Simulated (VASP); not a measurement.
# LuAlP2 (CuAu-ordered zincblende type (invented)) (P-4m2) in VASP: a series of runs

The runs below take LuAlP2 (CuAu-ordered zincblende type (invented)) through single point, relaxation of the atoms, with PBEsol.

Everything below comes from runs of VASP 6.6.1. Logs are shortened: lines on timing, memory, paths and dates and some standing lists are left out, and cuts for length are marked.

### Step 1. The cell of the first run

It takes space group P-4m2 (No. 115, tetragonal). The conventional cell has a = 4.002 Å, b = 4.002 Å, c = 5.958 Å, α = 90.00°, β = 90.00°, γ = 90.00°. Within 3.2 Å of Al (site symmetry -4m2) lie 4 P at 2.39 Å. Lu (site symmetry -4m2) has 4 P at 2.61 Å within 3.4 Å. Within 3.2 Å of P (site symmetry 2mm) lie 2 Al at 2.39 Å and 2 Lu at 2.61 Å.

### Step 2. Single point, PBEsol (strain hydro of -0.005, then relaxed in part)

Input file INCAR:

```
PREC = Accurate ; ENCUT = 520
EDIFF = 1E-6 ; ISMEAR = 0
SIGMA = 0.01 ; LREAL = F
LASPH = T ; NELM = 80
ALGO = Normal ; ISIF = 2
LWAVE = F ; LCHARG = F
GGA = PS ; NBANDS = 27
```

Input file KPOINTS:

```
regular mesh
0
Gamma
  6 6 4
```

Input file POSCAR:

```
LuAlP2
1.0
    4.0019979978      0.0000000000      0.0000000000
    0.0000000000      4.0019979978      0.0000000000
    0.0000000000      0.0000000000      5.9584756730
Al Lu P
1 1 2
Direct
    0.0000000000      0.0000000000      0.0000000000
    0.5000000000      0.5000000000      0.5000000000
    0.0000000000      0.5000000000      0.2194197907
    0.5000000000      0.0000000000      0.7805802093
```

Potentials or basis: VASP PAW PBE potentials, release 64 (Al, Lu, P).

The run is started by

```sh
$ cat potpaw_PBE.64/Al/POTCAR potpaw_PBE.64/Lu/POTCAR potpaw_PBE.64/P/POTCAR > POTCAR
$ mpirun -np 1 vasp_std > vasp.out
```

OUTCAR:

```text
PREC = Accurate
   ENCUT = 520
   EDIFF = 1E-6
   ISMEAR = 0
   LREAL = F
   LASPH = T
   NELM = 80
   ISIF = 2
   GGA = PS

 ion  position               nearest neighbor table
   1  0.000  0.000  0.000-   3 2.39   4 2.39   3 2.39   4 2.39
   2  0.500  0.500  0.500-   3 2.61   4 2.61   4 2.61   3 2.61
   3  0.000  0.500  0.219-   1 2.39   1 2.39   2 2.61   2 2.61
   4  0.500  0.000  0.781-   1 2.39   1 2.39   2 2.61   2 2.61

  LATTYP: Found a simple tetragonal cell.
 ALAT       =     4.0019979978
 C/A-ratio  =     1.4888752259

  Lattice vectors:

 A1 = (   4.0019979978,   0.0000000000,   0.0000000000)
 A2 = (   0.0000000000,   4.0019979978,   0.0000000000)
 A3 = (   0.0000000000,   0.0000000000,   5.9584756730)

Analysis of symmetry for initial positions (statically):
=====================================================================
 Subroutine PRICEL returns:
 Original cell was already a primitive cell.

 Routine SETGRP: Setting up the symmetry group for a
 simple tetragonal supercell.

 Subroutine GETGRP returns: Found  8 space group operations
 (whereof  8 operations were pure point group operations)
 out of a pool of 16 trial point group operations.

The static configuration has the point symmetry D_2d.

Analysis of symmetry for dynamics (positions and initial velocities):
=====================================================================
 Subroutine PRICEL returns:
 Original cell was already a primitive cell.

 Routine SETGRP: Setting up the symmetry group for a
 simple tetragonal supercell.

 Subroutine GETGRP returns: Found  8 space group operations
 (whereof  8 operations were pure point group operations)
 out of a pool of 16 trial point group operations.

The dynamic configuration has the point symmetry D_2d.

 Subroutine INISYM returns: Found  8 space group operations
 (whereof  8 operations are pure point group operations),
 and found     1 'primitive' translations

----------------------------------------------------------------------------------------

                                     Primitive cell

  volume of cell :      95.4309

  direct lattice vectors                    reciprocal lattice vectors
     4.001997998  0.000000000  0.000000000     0.249875187  0.000000000  0.000000000
     0.000000000  4.001997998  0.000000000     0.000000000  0.249875187  0.000000000
     0.000000000  0.000000000  5.958475673     0.000000000  0.000000000  0.167828159

  length of vectors
     4.001997998  4.001997998  5.958475673     0.249875187  0.249875187  0.167828159

  position of ions in fractional coordinates (direct lattice)
     0.000000000  0.000000000  0.000000000
     0.500000000  0.500000000  0.500000000
     0.000000000  0.500000000  0.219419791
     0.500000000  0.000000000  0.780580209

  ion indices of the primitive-cell ions
   primitive index   ion index
                 1           1
                 2           2
                 3           3
                 4           4

----------------------------------------------------------------------------------------

 KPOINTS: regular mesh

Automatic generation of k-mesh.
 Grid dimensions read from file:
 generate k-points for:    6    6    4

 Generating k-lattice:

  Cartesian coordinates                     Fractional coordinates (reciprocal lattice)
     0.041645865  0.000000000  0.000000000     0.166666667  0.000000000  0.000000000
     0.000000000  0.041645865  0.000000000     0.000000000  0.166666667  0.000000000
     0.000000000  0.000000000  0.041957040     0.000000000  0.000000000  0.250000000

  Length of vectors
     0.041645865  0.041645865  0.041957040

  Shift w.r.t. Gamma in fractional coordinates (k-lattice)
     0.000000000  0.000000000  0.000000000

 Subroutine IBZKPT returns following result:
 ===========================================

 Found     30 irreducible k-points:

 Following reciprocal coordinates:
            Coordinates               Weight
  0.000000  0.000000  0.000000      1.000000
  0.166667  0.000000  0.000000      4.000000
  0.333333  0.000000  0.000000      4.000000
  0.500000  0.000000  0.000000      2.000000
  0.166667  0.166667  0.000000      4.000000
  0.333333  0.166667  0.000000      8.000000
[... 16 lines left out ...]
  0.333333  0.000000  0.500000      4.000000
  0.500000  0.000000  0.500000      2.000000
 [... further k-points ...]
   k-points           NKPTS =     30   k-points in BZ     NKDIM =     30   number of bands    NBANDS=     27
   number of dos      NEDOS =    301   number of ions     NIONS =      4
   total plane-waves  NPLWV =  43200
   dimension x,y,z NGX =    30 NGY =   30 NGZ =   48
   dimension x,y,z NGXF=    60 NGYF=   60 NGZF=   96
   ions per type =               1   1   2
   NGX,Y,Z   is equivalent  to a cutoff of  12.46, 12.46, 13.39 a.u.
   NGXF,Y,Z  is equivalent  to a cutoff of  24.92, 24.92, 26.78 a.u.
 SYSTEM =  unknown system
   PREC   = accura    normal or accurate (medium, high low for compatibility)
   ISTART =      0    job   : 0-new  1-cont  2-samecut
   ICHARG =      2    charge: 1-file 2-atom 10-const
   ISPIN  =      1    spin polarized calculation?
   LNONCOLLINEAR =      F non collinear calculations
   LSORBIT =      F    spin-orbit coupling
   LASPH  =      T    aspherical Exc in radial PAW
   ENCUT  =  520.0 eV  38.22 Ry    6.18 a.u.   7.44  7.44 11.08*2*pi/ulx,y,z
   NELM   =     80;   NELMIN=  2; NELMDL= -5     # of ELM steps
   EDIFF  = 0.1E-05   stopping-criterion for ELM
   LREAL  =      F    real-space projection
   EDIFFG = 0.1E-04   stopping-criterion for IOM
   NSW    =      0    number of steps for IOM
   IBRION =     -1    ionic relax: 0-MD 1-quasi-New 2-CG
   NFREE  =      0    steps in history (QN), initial steepest desc. (CG)
   ISIF   =      2    stress and relaxation
   ISYM   =      2    0-nonsym 1-usesym 2-fastsym
   POTIM  = 0.5000    time-step for ionic-motion
   TEBEG  =    0.0;   TEEND  =   0.0 temperature during run
   PSTRESS=    0.0 pullay stress
   NELECT =      38.0000    total number of electrons
   NUPDOWN=      -1.0000    fix difference up-down
   EMIN   =  10.00;   EMAX   =-10.00  energy-range for DOS
   EFERMI =   0.00;   METHOD = LEGACY
   ISMEAR =     0;   SIGMA  =   0.01  broadening in eV -4-tet -1-fermi 0-gaus
   EFERMI_NEDOS =   21; number of points for ismear=-14 and -15
   IALGO  =     38    algorithm
   IMIX   =      4    mixing-type and parameters
     AMIX     =   0.40;   BMIX     =  1.00
     AMIX_MAG =   1.60;   BMIX_MAG =  1.00
  volume/ion in A,a.u.               =      23.86       161.00
  Fermi-wavevector in a.u.,A,eV,Ry     =   1.204406  2.275998 19.736541  1.450595
  Thomas-Fermi vector in A             =   2.340132
   LORBIT       =      0    0 simple, 1 ext, 2 COOP (PROOUT), +10 PAW based schemes
   GGA     = PS    functional components
   LHFCALC =     F    Hartree Fock is set to
   AEXX    =    0.0000 exact exchange contribution
   IVDW    =     0    specifies the selected vdW correction
   LEPSILON=     F    determine dielectric tensor
   LRPA    =     F    only Hartree local field effects (RPA)
 non-spin polarized calculation
 Gauss-broadening in eV      SIGMA  =   0.01
  energy-cutoff  :      520.00
  volume of cell :       95.43
 maximum number of plane-waves:      2598
 NGX is ok and might be reduce to    30
   NGX = 15   NGY = 15   NGZ = 23

 number of electron      37.9999994 magnetization

 Free energy of the ion-electron system (eV)
  ---------------------------------------------------
  ext. energy  EPLUGINS =         0.00000000
  ---------------------------------------------------
  free energy    TOTEN  =       -23.18456781 eV

  energy without entropy =      -23.18456781  energy(sigma->0) =      -23.18456781

 E-fermi :   3.1543     XC(G=0):  -9.4917

 val. band max:        2.9442591888   @ k =   0.0000   0.0000   0.5000
 cond. band min:       3.7545459643   @ k =   0.5000   0.5000   0.0000
 fundamental gap:      0.8102867755
 Fermi energy:         3.1543441778

 k-point     1 :       0.0000    0.0000    0.0000
  band No.  band energies     occupation
      1     -52.3715      2.00000
      2     -23.1042      2.00000
      3     -23.1042      2.00000
      4     -23.0219      2.00000
      5      -7.6527      2.00000
      6      -5.7067      2.00000
[... 19 lines left out ...]
     26       9.0749      0.00000
     27       9.0749      0.00000

 k-point     2 :       0.1667    0.0000    0.0000
  band No.  band energies     occupation
      1     -52.3712      2.00000
      2     -23.1231      2.00000
      3     -23.1029      2.00000
      4     -23.0189      2.00000
      5      -7.4682      2.00000
      6      -5.7161      2.00000
[... 19 lines left out ...]
     26       8.8299      0.00000
     27       8.8980      0.00000

 k-point     3 :       0.3333    0.0000    0.0000
  band No.  band energies     occupation
      1     -52.3705      2.00000
      2     -23.1603      2.00000
      3     -23.1004      2.00000
      4     -23.0135      2.00000
      5      -6.9734      2.00000
      6      -5.8517      2.00000
[... 19 lines left out ...]
     26       8.7443      0.00000
     27       8.9028      0.00000

 k-point     4 :       0.5000    0.0000    0.0000
  band No.  band energies     occupation
      1     -52.3702      2.00000
      2     -23.1786      2.00000
      3     -23.0991      2.00000
      4     -23.0109      2.00000
      5      -6.4714      2.00000
      6      -6.1737      2.00000
[... 19 lines left out ...]
     26       8.5919      0.00000
     27       9.5621      0.00000

 k-point     5 :       0.1667    0.1667    0.0000
  band No.  band energies     occupation
      1     -52.3708      2.00000
      2     -23.1219      2.00000
      3     -23.1217      2.00000
      4     -23.0160      2.00000
      5      -7.2881      2.00000
      6      -5.7078      2.00000
[... 19 lines left out ...]
     26       8.9588      0.00000
     27       9.3651      0.00000

 k-point     6 :       0.3333    0.1667    0.0000
  band No.  band energies     occupation
      1     -52.3702      2.00000
      2     -23.1588      2.00000
      3     -23.1191      2.00000
      4     -23.0106      2.00000
      5      -6.8081      2.00000
      6      -5.7930      2.00000
[... 444 lines left out ...]
      1     -52.3715      2.00000
      2     -23.1042      2.00000
      3     -23.1042      2.00000
      4     -23.0225      2.00000
      5      -7.2188      2.00000
      6      -6.4193      2.00000
[... 19 lines left out ...]
     26       7.5058      0.00000
     27       9.3273      0.00000

 k-point    22 :       0.1667    0.0000    0.5000
  band No.  band energies     occupation
      1     -52.3712      2.00000
      2     -23.1231      2.00000
      3     -23.1029      2.00000
      4     -23.0195      2.00000
      5      -7.0792      2.00000
      6      -6.3155      2.00000
[... 19 lines left out ...]
     26       7.9816      0.00000
     27       9.6255      0.00000

 k-point    23 :       0.3333    0.0000    0.5000
  band No.  band energies     occupation
      1     -52.3705      2.00000
      2     -23.1602      2.00000
      3     -23.1004      2.00000
      4     -23.0140      2.00000
      5      -6.7303      2.00000
      6      -6.1314      2.00000
[... 19 lines left out ...]
     26       8.9346      0.00000
     27       9.5225      0.00000

 k-point    24 :       0.5000    0.0000    0.5000
  band No.  band energies     occupation
      1     -52.3702      2.00000
      2     -23.1785      2.00000
      3     -23.0991      2.00000
      4     -23.0113      2.00000
      5      -6.4774      2.00000
      6      -6.0906      2.00000
[... 19 lines left out ...]
     26       8.7545      0.00000
     27       9.0240      0.00000

 [... further k-points ...]

------------------------ aborting loop because EDIFF is reached ----------------------------------------

  FORCE on cell =-STRESS in cart. coord.  units (eV):
  Direction    XX          YY          ZZ          XY          YZ          ZX
  --------------------------------------------------------------------------------------
  -------------------------------------------------------------------------------------
  Total        0.7411908      0.7411908      0.8258159      0.0000000      0.0000000     -0.0000000
  in kB       12.4437624     12.4437624     13.8645229      0.0000000      0.0000000     -0.0000000
  external PRESSURE =      12.9173492 kB  Pullay stress =       0.0000000 kB

 VOLUME and BASIS-vectors are now :
 -----------------------------------------------------------------------------
  energy-cutoff  :      520.00
  volume of cell :       95.43
      direct lattice vectors                 reciprocal lattice vectors
     4.001997998  0.000000000  0.000000000     0.249875187  0.000000000  0.000000000
     0.000000000  4.001997998  0.000000000     0.000000000  0.249875187  0.000000000
     0.000000000  0.000000000  5.958475673     0.000000000  0.000000000  0.167828159

 POSITION                                       TOTAL-FORCE (eV/Angst)
 -----------------------------------------------------------------------------------
      0.00000      0.00000      0.00000        -0.000000     -0.000000      0.000000
      2.00100      2.00100      2.97924         0.000000      0.000000      0.000000
      0.00000      2.00100      1.30741         0.000000     -0.000000     -0.025792
      2.00100      0.00000      4.65107         0.000000     -0.000000      0.025792
 -----------------------------------------------------------------------------------
    total drift:                                0.000000      0.000000      0.000000

  FREE ENERGIE OF THE ION-ELECTRON SYSTEM (eV)
  ---------------------------------------------------
  free  energy   TOTEN  =       -23.1845678149 eV

  energy  without entropy=      -23.1845678149  energy(sigma->0) =      -23.18456781
```

It took 60 s on 1 thread of Intel Xeon Platinum 8259CL at 2.50GHz (Skylake/Cascade Lake), shared host; peak memory 0.25 GiB.

What came out:

| Item | Value |
| --- | --- |
| Free energy | -23.1846 eV |
| Pressure | 1.3 GPa |
| Largest force | 0.026 eV/Å |
| Band gap on the k mesh | 0.81 eV (least direct gap 0.97 eV) |

Forces in eV/Å, atoms in the order of the input:
```
Al   0.000  0.000  0.000
Lu   0.000  0.000  0.000
P    0.000  0.000 -0.026
P    0.000  0.000  0.026
```

Caveat: the cell differs from its parent crystal (strain hydro of -0.005, then relaxed in part); the PAW data sets were made with another functional, which shifts forces and pressure a little; spin-orbit coupling is left out, which moves the levels of the heavy elements. A k mesh can miss the band edges.

### Step 3. Relaxation of the atoms, PBEsol (strain hydro of -0.005)

Input file INCAR:

```
PREC = Accurate
ENCUT = 520
EDIFF = 1E-6
ISMEAR = 0
SIGMA = 0.01
LREAL = False
LASPH = True
NELM = 100
ALGO = Normal
ISIF = 2
LWAVE = False
LCHARG = False
GGA = PS
IBRION = 2
NSW = 50
EDIFFG = -0.002
```

KPOINTS is that of step 2.

POSCAR, as its differences from that of step 2:

```diff
@@ -10,3 +10,3 @@
     0.5000000000      0.5000000000      0.5000000000
-    0.0000000000      0.5000000000      0.2194197907
-    0.5000000000      0.0000000000      0.7805802093
+    0.0000000000      0.5000000000      0.2197314286
+    0.5000000000      0.0000000000      0.7802685714
```

Potentials or basis: VASP PAW PBE potentials, release 64 (Al, Lu, P).

The run is started by

```sh
$ cat potpaw_PBE.64/Al/POTCAR potpaw_PBE.64/Lu/POTCAR potpaw_PBE.64/P/POTCAR > POTCAR
$ mpirun -np 1 vasp_std > vasp.out
```

It took 89 s on 1 thread of Intel Xeon Platinum 8259CL at 2.50GHz (Skylake/Cascade Lake), shared host; peak memory 0.25 GiB.

It converged, with:

```yaml
Free_energy: -23.1846 eV
Energy_gained_by_relaxing: 0.0 meV/atom
Ionic_steps: 3
Pressure_after_relaxing: 1.3 GPa
Band_gap_on_the_k_mesh: 0.81 eV (least direct gap 0.97 eV)
```

Stress tensor (GPa, compression positive):
```
1.26 0.00 0.00
0.00 1.26 0.00
0.00 0.00 1.39
```

The path:
```csv
step,energy change (eV),largest force (eV/Å),pressure (GPa)
1,0.0000,0.0501,1.25
2,-0.0002,0.0187,1.24
3,-0.0002,0.0007,1.30
```

Final structure:
```xyz
4
Lattice="4.0020 0.0000 0.0000 0.0000 4.0020 0.0000 0.0000 0.0000 5.9585" Properties=species:S:1:pos:R:3 pbc="T T T"
Al    0.0000    0.0000    0.0000
Lu    2.0010    2.0010    2.9792
P     0.0000    2.0010    1.3054
P     2.0010    0.0000    4.6531
```

Levels at points of the mesh, in eV from the valence-band top:
```csv
k point,band 16,band 17,band 18,band 19,band 20,band 21,band 22,band 23
"(0.00, 0.00, 0.00)",-1.46,-0.89,-0.59,-0.59,1.09,1.30,3.61,4.38
"(0.50, 0.00, 0.00)",-1.86,-1.46,-1.16,-0.31,2.62,2.94,3.56,3.66
"(0.50, 0.50, 0.00)",-2.17,-1.70,-1.70,-0.16,0.81,1.83,1.83,4.52
"(0.00, 0.00, 0.50)",-1.79,-1.79,0.00,0.00,2.22,2.85,3.12,3.32
"(0.50, 0.00, 0.50)",-1.08,-1.00,-0.72,-0.43,1.93,2.84,3.49,4.55
"(0.50, 0.50, 0.50)",-1.84,-1.75,-1.67,-1.67,2.04,2.04,2.99,4.62
```

Caveat: the cell differs from its parent crystal (strain hydro of -0.005); the PAW data sets were made with another functional, which shifts forces and pressure a little; spin-orbit coupling is left out, which moves the levels of the heavy elements. A k mesh can miss the band edges.
